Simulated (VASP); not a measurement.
Computed with optB88-vdW, VASP's PBE PAW potentials (set 64) (plane waves; VASP).

Input for VASP

File POSCAR:
```
Mg2Ge
1
   -0.0000000000     3.1746179982     3.1746179982
    3.1746179982     0.0000000000     3.1746179982
    3.1746179982     3.1746179982    -0.0000000000
Mg Ge
2 1
Direct
  0.2500000000   0.2500000000   0.2500000000
  0.7500000000   0.7500000000   0.7500000000
  0.0000000000   0.0000000000   1.0000000000
```

**KPOINTS**
```
Regular mesh
0
G
 8 8 8
```

INCAR:
```
AGGAC = 0.0
ALGO = Normal
EDIFF = 1E-6
EDIFFG = -0.02
ENCUT = 520
GGA = BO
IBRION = 2
ISIF = 3
ISMEAR = 1
LASPH = .True.
LCHARG = .False.
LMAXMIX = 4
LREAL = .False.
LUSE_VDW = .True.
LWAVE = .False.
NELM = 100
NSW = 60
PARAM1 = 0.1833333333
PARAM2 = 0.22
PREC = Accurate
SIGMA = 0.1
SYSTEM = Mg2Ge
```

POTCAR, in this order: Mg Ge_d (PBE.64 set). Program: vasp_std.

Output

File OUTCAR:
```
 ion  position               nearest neighbor table
   1  0.250  0.250  0.250-   3 2.75   3 2.75   3 2.75   3 2.75   2 3.17   2 3.17   2 3.17   2 3.17
                             2 3.17   2 3.17
   2  0.750  0.750  0.750-   3 2.75   3 2.75   3 2.75   3 2.75   1 3.17   1 3.17   1 3.17   1 3.17
                             1 3.17   1 3.17
   3  0.000  0.000  0.000-   2 2.75   1 2.75   2 2.75   1 2.75   2 2.75   2 2.75   1 2.75   1 2.75
  LATTYP: Found a face centered cubic cell.
 ALAT       =     6.3492359964
 Subroutine PRICEL returns:
 Original cell was already a primitive cell.
 Subroutine GETGRP returns: Found 48 space group operations
The static configuration has the point symmetry O_h .
The dynamic configuration has the point symmetry O_h .
 Subroutine INISYM returns: Found 48 space group operations
 Subroutine IBZKPT returns following result:
 Found     29 irreducible k-points:

 Following reciprocal coordinates:
            Coordinates               Weight
  0.000000  0.000000  0.000000      1.000000
  0.125000  0.000000  0.000000      8.000000
  0.250000  0.000000  0.000000      8.000000
  0.375000  0.000000  0.000000      8.000000
  0.500000  0.000000  0.000000      4.000000
  0.125000  0.125000  0.000000      6.000000
  0.250000  0.125000  0.000000     24.000000
  0.375000  0.125000  0.000000     24.000000
  0.500000  0.125000  0.000000     24.000000
 -0.375000  0.125000  0.000000     24.000000
 -0.250000  0.125000  0.000000     24.000000
 -0.125000  0.125000  0.000000     12.000000
  0.250000  0.250000  0.000000      6.000000
  0.375000  0.250000  0.000000     24.000000
  0.500000  0.250000  0.000000     24.000000
 -0.375000  0.250000  0.000000     24.000000
 -0.250000  0.250000  0.000000     12.000000
  0.375000  0.375000  0.000000      6.000000
  0.500000  0.375000  0.000000     24.000000
 -0.375000  0.375000  0.000000     12.000000
  0.500000  0.500000  0.000000      3.000000
...
```

### OSZICAR
```
       N       E                     dE             d eps       ncg     rms          rms(c)
DAV:   1     0.888281175912E+02    0.88828E+02   -0.92541E+03   794   0.235E+03
DAV:   2     0.852143140683E+01   -0.80307E+02   -0.77529E+02   789   0.434E+02
DAV:   3    -0.223452334193E+01   -0.10756E+02   -0.10671E+02   964   0.103E+02
DAV:   4    -0.254643591165E+01   -0.31191E+00   -0.31183E+00   854   0.191E+01
DAV:   5    -0.255374585401E+01   -0.73099E-02   -0.73098E-02   940   0.314E+00    0.338E+00
DAV:   6    -0.207034342441E+01    0.48340E+00   -0.81135E-01   924   0.599E+00    0.172E+00
DAV:   7    -0.199526540584E+01    0.75078E-01   -0.33587E-01   909   0.384E+00    0.581E-01
DAV:   8    -0.200018452756E+01   -0.49191E-02   -0.22859E-02   904   0.272E+00    0.148E-01
DAV:   9    -0.200031947114E+01   -0.13494E-03   -0.17689E-03   949   0.822E-01    0.257E-02
DAV:  10    -0.200035504571E+01   -0.35575E-04   -0.78201E-05   822   0.793E-02    0.124E-02
DAV:  11    -0.200036081664E+01   -0.57709E-05   -0.11360E-05   864   0.247E-02    0.202E-03
DAV:  12    -0.200036109249E+01   -0.27585E-06   -0.81997E-07   622   0.639E-03
   1 F= -.20003611E+01 E0= -.20004212E+01  d E =-.200036E+01
       N       E                     dE             d eps       ncg     rms          rms(c)
DAV:   1    -0.203731590379E+01   -0.36955E-01   -0.48613E-01   949   0.134E+01    0.104E+00
DAV:   2    -0.201055607090E+01    0.26760E-01   -0.45360E-02   894   0.377E+00    0.526E-01
DAV:   3    -0.200341599890E+01    0.71401E-02   -0.97108E-03   924   0.155E+00    0.150E-01
DAV:   4    -0.200263897030E+01    0.77703E-03   -0.69829E-04   899   0.433E-01    0.517E-02
DAV:   5    -0.200261668494E+01    0.22285E-04   -0.22768E-05   897   0.531E-02    0.188E-02
DAV:   6    -0.200261620665E+01    0.47829E-06   -0.32206E-06   704   0.342E-02
   2 F= -.20026162E+01 E0= -.20026356E+01  d E =-.225511E-02
```

**OUTCAR**
```
------------------------ aborting loop because EDIFF is reached ----------------------------------------
  FORCE on cell =-STRESS in cart. coord.  units (eV):
  Direction    XX          YY          ZZ          XY          YZ          ZX
  --------------------------------------------------------------------------------------
  Total        0.0315670      0.0315670      0.0315670      0.0000000      0.0000000      0.0000000
  in kB        0.7790632      0.7790632      0.7790632      0.0000000      0.0000000      0.0000000
  external PRESSURE =       0.7790632 kB  Pullay stress =       0.0000000 kB
  volume of cell :       64.92
      direct lattice vectors                 reciprocal lattice vectors
    -0.000000000  3.189923830  3.189923830    -0.156743555  0.156743555  0.156743555
     3.189923830  0.000000000  3.189923830     0.156743555 -0.156743555  0.156743555
     3.189923830  3.189923830 -0.000000000     0.156743555  0.156743555 -0.156743555
  FREE ENERGIE OF THE ION-ELECTRON SYSTEM (eV)
  ---------------------------------------------------
  free  energy   TOTEN  =        -2.0026162067 eV

  energy  without entropy=       -2.0026743042  energy(sigma->0) =       -2.00263557

 reached required accuracy - stopping structural energy minimisation
```
(Selected blocks of OUTCAR.)

CONTCAR:
```
Mg2Ge
   1.00000000000000
    -0.0000000000000000    3.1899238299234338    3.1899238299234338
     3.1899238299234338    0.0000000000000000    3.1899238299234338
     3.1899238299234338    3.1899238299234338   -0.0000000000000000
  Mg              Ge
     2     1
Direct
     0.2500000000000000    0.2500000000000000    0.2500000000000000
     0.7500000000000000    0.7500000000000000    0.7500000000000000
     0.0000000000000000    0.0000000000000000    1.0000000000000000
```

The compound is Mg2Ge in the antifluorite structure. This run relaxes it. Symmetry was kept, so distortions that lower it aren't found. The start is the result of an earlier pass.
